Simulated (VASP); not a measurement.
# LiNb (Pm-3m) in VASP: notebook

The runs below take LiNb through single point, relaxation of cell and atoms, with PBEsol.

Everything below comes from runs of VASP 6.6.1. Logs are shortened: lines on timing, memory, paths and dates and some standing lists are left out, and cuts for length are marked.

## (1) The crystal as given

Symmetry: Pm-3m, No. 221, cubic system. The conventional cell has a = 3.094 Å, b = 3.094 Å, c = 3.094 Å, α = 90.00°, β = 90.00°, γ = 90.00°. Li (site symmetry m-3m) has 8 Nb at 2.68 Å as nearest neighbours. Nb (site symmetry m-3m) is surrounded by 8 Li at 2.68 Å.

The cell was built by a generator and needn't be a form met in nature.

## (2) Single point, PBEsol

INCAR reads:

```
SYSTEM = LiNb
PREC = Accurate
ENCUT = 520
EDIFF = 1E-6
ISMEAR = 0
SIGMA = 0.1
LREAL = .FALSE.
LASPH = .TRUE.
NELM = 100
ALGO = Normal
ISIF = 2
LWAVE = .FALSE.
LCHARG = .TRUE.
GGA = PS
LELF = .TRUE.
LVHAR = .TRUE.
NBANDS = 15
```

KPOINTS reads:

```
Automatic mesh
0
G
  6 6 6
  0 0 0
```

POSCAR reads:

```
LiNb
1.0
    3.0942070234      0.0000000000      0.0000000000
    0.0000000000      3.0942070234      0.0000000000
    0.0000000000      0.0000000000      3.0942070234
Li Nb
1 1
Direct
    0.0000000000      0.0000000000      0.0000000000
    0.5000000000      0.5000000000      0.5000000000
```

Potentials or basis: VASP PAW PBE potentials, release 64 (Li_sv, Nb_sv).

The run is started by

```console
cat potpaw_PBE.64/Li_sv/POTCAR potpaw_PBE.64/Nb_sv/POTCAR > POTCAR
mpirun -np 1 vasp_std > vasp.out
```

OUTCAR:

```text
SYSTEM = LiNb
   PREC = Accurate
   ENCUT = 520
   EDIFF = 1E-6
   ISMEAR = 0
   LREAL = .FALSE.
   LASPH = .TRUE.
   NELM = 100
   ISIF = 2
   GGA = PS

 ion  position               nearest neighbor table
   1  0.000  0.000  0.000-   2 2.68   2 2.68   2 2.68   2 2.68   2 2.68   2 2.68   2 2.68   2 2.68

   2  0.500  0.500  0.500-   1 2.68   1 2.68   1 2.68   1 2.68   1 2.68   1 2.68   1 2.68   1 2.68

  LATTYP: Found a simple cubic cell.
 ALAT       =     3.0942070234

  Lattice vectors:

 A1 = (   3.0942070234,   0.0000000000,   0.0000000000)
 A2 = (   0.0000000000,   3.0942070234,   0.0000000000)
 A3 = (   0.0000000000,   0.0000000000,   3.0942070234)

Analysis of symmetry for initial positions (statically):
=====================================================================
 Subroutine PRICEL returns:
 Original cell was already a primitive cell.

 Routine SETGRP: Setting up the symmetry group for a
 simple cubic supercell.

 Subroutine GETGRP returns: Found 48 space group operations
 (whereof 48 operations were pure point group operations)
 out of a pool of 48 trial point group operations.

The static configuration has the point symmetry O_h .

Analysis of symmetry for dynamics (positions and initial velocities):
=====================================================================
 Subroutine PRICEL returns:
 Original cell was already a primitive cell.

 Routine SETGRP: Setting up the symmetry group for a
 simple cubic supercell.

 Subroutine GETGRP returns: Found 48 space group operations
 (whereof 48 operations were pure point group operations)
 out of a pool of 48 trial point group operations.

The dynamic configuration has the point symmetry O_h .

 Subroutine INISYM returns: Found 48 space group operations
 (whereof 48 operations are pure point group operations),
 and found     1 'primitive' translations

----------------------------------------------------------------------------------------

                                     Primitive cell

  volume of cell :      29.6243

  direct lattice vectors                    reciprocal lattice vectors
     3.094207023  0.000000000  0.000000000     0.323184581  0.000000000  0.000000000
     0.000000000  3.094207023  0.000000000     0.000000000  0.323184581  0.000000000
     0.000000000  0.000000000  3.094207023     0.000000000  0.000000000  0.323184581

  length of vectors
     3.094207023  3.094207023  3.094207023     0.323184581  0.323184581  0.323184581

  position of ions in fractional coordinates (direct lattice)
     0.000000000  0.000000000  0.000000000
     0.500000000  0.500000000  0.500000000

  ion indices of the primitive-cell ions
   primitive index   ion index
                 1           1
                 2           2

----------------------------------------------------------------------------------------

 KPOINTS: Automatic mesh

Automatic generation of k-mesh.
 Grid dimensions read from file:
 generate k-points for:    6    6    6

 Generating k-lattice:

  Cartesian coordinates                     Fractional coordinates (reciprocal lattice)
     0.053864097  0.000000000  0.000000000     0.166666667  0.000000000  0.000000000
     0.000000000  0.053864097  0.000000000     0.000000000  0.166666667  0.000000000
     0.000000000  0.000000000  0.053864097     0.000000000  0.000000000  0.166666667

  Length of vectors
     0.053864097  0.053864097  0.053864097

  Shift w.r.t. Gamma in fractional coordinates (k-lattice)
     0.000000000  0.000000000  0.000000000

 Subroutine IBZKPT returns following result:
 ===========================================

 Found     20 irreducible k-points:

 Following reciprocal coordinates:
            Coordinates               Weight
  0.000000  0.000000  0.000000      1.000000
  0.166667  0.000000  0.000000      6.000000
  0.333333  0.000000  0.000000      6.000000
  0.500000  0.000000  0.000000      3.000000
  0.166667  0.166667  0.000000     12.000000
  0.333333  0.166667  0.000000     24.000000
[... 12 lines left out ...]
  0.500000  0.500000  0.333333      6.000000
  0.500000  0.500000  0.500000      1.000000
   k-points           NKPTS =     20   k-points in BZ     NKDIM =     20   number of bands    NBANDS=     15
   number of dos      NEDOS =    301   number of ions     NIONS =      2
   total plane-waves  NPLWV =  13824
   dimension x,y,z NGX =    24 NGY =   24 NGZ =   24
   dimension x,y,z NGXF=    48 NGYF=   48 NGZF=   48
   ions per type =               1   1
   NGX,Y,Z   is equivalent  to a cutoff of  12.89, 12.89, 12.89 a.u.
   NGXF,Y,Z  is equivalent  to a cutoff of  25.79, 25.79, 25.79 a.u.
 SYSTEM =  LiNb
   PREC   = accura    normal or accurate (medium, high low for compatibility)
   ISTART =      0    job   : 0-new  1-cont  2-samecut
   ICHARG =      2    charge: 1-file 2-atom 10-const
   ISPIN  =      1    spin polarized calculation?
   LNONCOLLINEAR =      F non collinear calculations
   LSORBIT =      F    spin-orbit coupling
   LASPH  =      T    aspherical Exc in radial PAW
   ENCUT  =  520.0 eV  38.22 Ry    6.18 a.u.   5.75  5.75  5.75*2*pi/ulx,y,z
   NELM   =    100;   NELMIN=  2; NELMDL= -5     # of ELM steps
   EDIFF  = 0.1E-05   stopping-criterion for ELM
   LREAL  =      F    real-space projection
   EDIFFG = 0.1E-04   stopping-criterion for IOM
   NSW    =      0    number of steps for IOM
   IBRION =     -1    ionic relax: 0-MD 1-quasi-New 2-CG
   NFREE  =      0    steps in history (QN), initial steepest desc. (CG)
   ISIF   =      2    stress and relaxation
   ISYM   =      2    0-nonsym 1-usesym 2-fastsym
   POTIM  = 0.5000    time-step for ionic-motion
   TEBEG  =    0.0;   TEEND  =   0.0 temperature during run
   PSTRESS=    0.0 pullay stress
   NELECT =      16.0000    total number of electrons
   NUPDOWN=      -1.0000    fix difference up-down
   EMIN   =  10.00;   EMAX   =-10.00  energy-range for DOS
   EFERMI =   0.00;   METHOD = LEGACY
   ISMEAR =     0;   SIGMA  =   0.10  broadening in eV -4-tet -1-fermi 0-gaus
   EFERMI_NEDOS =   21; number of points for ismear=-14 and -15
   IALGO  =     38    algorithm
   IMIX   =      4    mixing-type and parameters
     AMIX     =   0.40;   BMIX     =  1.00
     AMIX_MAG =   1.60;   BMIX_MAG =  1.00
  volume/ion in A,a.u.               =      14.81        99.96
  Fermi-wavevector in a.u.,A,eV,Ry     =   1.333211  2.519403 24.183686  1.777451
  Thomas-Fermi vector in A             =   2.462086
   LORBIT       =      0    0 simple, 1 ext, 2 COOP (PROOUT), +10 PAW based schemes
   GGA     = PS    functional components
   LHFCALC =     F    Hartree Fock is set to
   AEXX    =    0.0000 exact exchange contribution
   IVDW    =     0    specifies the selected vdW correction
   LEPSILON=     F    determine dielectric tensor
   LRPA    =     F    only Hartree local field effects (RPA)
 non-spin polarized calculation
 Gauss-broadening in eV      SIGMA  =   0.10
  energy-cutoff  :      520.00
  volume of cell :       29.62
 maximum number of plane-waves:       840
 NGX is ok and might be reduce to    24
   NGX = 11   NGY = 11   NGZ = 11

 number of electron      15.9999996 magnetization

 Free energy of the ion-electron system (eV)
  ---------------------------------------------------
  ext. energy  EPLUGINS =         0.00000000
  ---------------------------------------------------
  free energy    TOTEN  =       -11.57967807 eV

  energy without entropy =      -11.57205349  energy(sigma->0) =      -11.57586578

 E-fermi :   7.7522     XC(G=0): -11.1469

 val. band max:        7.5385227629   @ k =   0.5000   0.0000   0.0000
 cond. band min:       7.7870654265   @ k =   0.3333   0.3333   0.0000
 fundamental gap:      0.2485426636
 Fermi energy:         7.7521971615

 k-point     1 :       0.0000    0.0000    0.0000
  band No.  band energies     occupation
      1     -47.0999      2.00000
      2     -36.1575      2.00000
      3     -22.9329      2.00000
      4     -22.9329      2.00000
      5     -22.9329      2.00000
      6       2.4186      2.00000
      7       5.6816      2.00000
      8       5.6816      2.00000
      9      10.5974      0.00000
     10      10.5974      0.00000
     11      10.5974      0.00000
     12      15.3981      0.00000
     13      15.3981      0.00000
     14      15.3981      0.00000
     15      22.9495      0.00000

 k-point     2 :       0.1667    0.0000    0.0000
  band No.  band energies     occupation
      1     -47.0890      2.00000
      2     -36.1569      2.00000
      3     -23.0493      2.00000
      4     -22.9223      2.00000
      5     -22.9223      2.00000
      6       2.8381      2.00000
      7       5.8385      2.00000
      8       6.0421      2.00000
      9       9.8012      0.00000
     10       9.8012      0.00000
     11      10.6541      0.00000
     12      14.4601      0.00000
     13      16.5849      0.00000
     14      16.5849      0.00000
     15      20.9102      0.00000

 k-point     3 :       0.3333    0.0000    0.0000
  band No.  band energies     occupation
      1     -47.0672      2.00000
      2     -36.1559      2.00000
      3     -23.2761      2.00000
      4     -22.9010      2.00000
      5     -22.9010      2.00000
      6       3.6107      2.00000
      7       6.1831      2.00000
      8       6.9748      2.00000
      9       8.7027      0.00000
     10       8.7027      0.00000
     11      10.7704      0.00000
     12      13.2378      0.00000
     13      18.6215      0.00000
     14      18.9310      0.00000
     15      18.9310      0.00000

 k-point     4 :       0.5000    0.0000    0.0000
  band No.  band energies     occupation
      1     -47.0563      2.00000
      2     -36.1556      2.00000
      3     -23.3866      2.00000
      4     -22.8903      2.00000
      5     -22.8903      2.00000
      6       3.9631      2.00000
      7       6.3743      2.00000
      8       7.5385      1.99749
      9       8.2710      0.00000
     10       8.2710      0.00000
     11      10.8302      0.00000
     12      12.9113      0.00000
     13      17.7373      0.00000
     14      21.6107      0.00000
     15      21.6107      0.00000
[... 235 lines left out ...]
 k-point    18 :       0.5000    0.3333    0.3333
  band No.  band energies     occupation
      1     -46.9947      2.00000
      2     -36.1414      2.00000
      3     -23.3106      2.00000
      4     -23.1940      2.00000
      5     -23.1860      2.00000
      6       5.3801      2.00000
      7       5.6311      2.00000
      8       5.8450      2.00000
      9       9.5160      0.00000
     10       9.9370      0.00000
     11      12.6213      0.00000
     12      13.4342      0.00000
     13      17.9607      0.00000
     14      17.9878      0.00000
     15      18.9894      0.00000

 k-point    19 :       0.5000    0.5000    0.3333
  band No.  band energies     occupation
      1     -46.9844      2.00000
      2     -36.1394      2.00000
      3     -23.2966      2.00000
      4     -23.2966      2.00000
      5     -23.1763      2.00000
      6       5.0225      2.00000
      7       5.5048      2.00000
      8       5.5048      2.00000
      9       9.8198      0.00000
     10      12.2016      0.00000
     11      13.3659      0.00000
     12      13.3659      0.00000
     13      15.8154      0.00000
     14      17.4667      0.00000
     15      19.4249      0.00000

 k-point    20 :       0.5000    0.5000    0.5000
  band No.  band energies     occupation
      1     -46.9743      2.00000
      2     -36.1378      2.00000
      3     -23.2818      2.00000
      4     -23.2818      2.00000
      5     -23.2818      2.00000
      6       5.0141      2.00000
      7       5.0141      2.00000
      8       5.0141      2.00000
      9      12.2348      0.00000
     10      12.2348      0.00000
     11      14.4887      0.00000
     12      14.4887      0.00000
     13      14.4887      0.00000
     14      17.1632      0.00000
     15      19.2198      0.00000

------------------------ aborting loop because EDIFF is reached ----------------------------------------

  FORCE on cell =-STRESS in cart. coord.  units (eV):
  Direction    XX          YY          ZZ          XY          YZ          ZX
  --------------------------------------------------------------------------------------
  -------------------------------------------------------------------------------------
  Total       -0.1081791     -0.1081791     -0.1081791     -0.0000000     -0.0000000      0.0000000
  in kB       -5.8506756     -5.8506756     -5.8506756     -0.0000000     -0.0000000      0.0000000
  external PRESSURE =      -5.8506756 kB  Pullay stress =       0.0000000 kB

 VOLUME and BASIS-vectors are now :
 -----------------------------------------------------------------------------
  energy-cutoff  :      520.00
  volume of cell :       29.62
      direct lattice vectors                 reciprocal lattice vectors
     3.094207023  0.000000000  0.000000000     0.323184581  0.000000000  0.000000000
     0.000000000  3.094207023  0.000000000     0.000000000  0.323184581  0.000000000
     0.000000000  0.000000000  3.094207023     0.000000000  0.000000000  0.323184581

 POSITION                                       TOTAL-FORCE (eV/Angst)
 -----------------------------------------------------------------------------------
      0.00000      0.00000      0.00000         0.000000      0.000000      0.000000
      1.54710      1.54710      1.54710         0.000000      0.000000      0.000000
 -----------------------------------------------------------------------------------
    total drift:                                0.000000     -0.000000     -0.000000

  FREE ENERGIE OF THE ION-ELECTRON SYSTEM (eV)
  ---------------------------------------------------
  free  energy   TOTEN  =       -11.5796780677 eV

  energy  without entropy=      -11.5720534896  energy(sigma->0) =      -11.57586578
```

Wall time 8.6 s (1 thread of Intel Xeon Platinum 8375C at 2.90GHz (Ice Lake), shared host); peak memory 0.14 GiB.

What came out:

```
Free energy            : -11.5797 eV
Band gap on the k mesh : none (metal or under the smearing width)
```

Levels at points of the mesh, in eV from the Fermi level:
```tsv
k point	band 4	band 5	band 6	band 7	band 8	band 9	band 10	band 11	band 12	band 13
(0.00, 0.00, 0.00)	-30.69	-30.69	-5.33	-2.07	-2.07	2.85	2.85	2.85	7.65	7.65
(0.50, 0.00, 0.00)	-30.64	-30.64	-3.79	-1.38	-0.21	0.52	0.52	3.08	5.16	9.99
(0.50, 0.50, 0.00)	-31.09	-30.60	-2.71	-1.35	1.11	1.11	1.22	1.22	4.35	8.63
(0.50, 0.50, 0.50)	-31.03	-31.03	-2.74	-2.74	-2.74	4.48	4.48	6.74	6.74	6.74
```

Caveat: the cutoff is under 1.25 times the usual one of these potentials, so pressure, stress and relaxed cells hold a basis-set (Pulay) error; the PAW data sets were made with another functional, which shifts forces and pressure a little.

(Continued in part 2 of 3.)
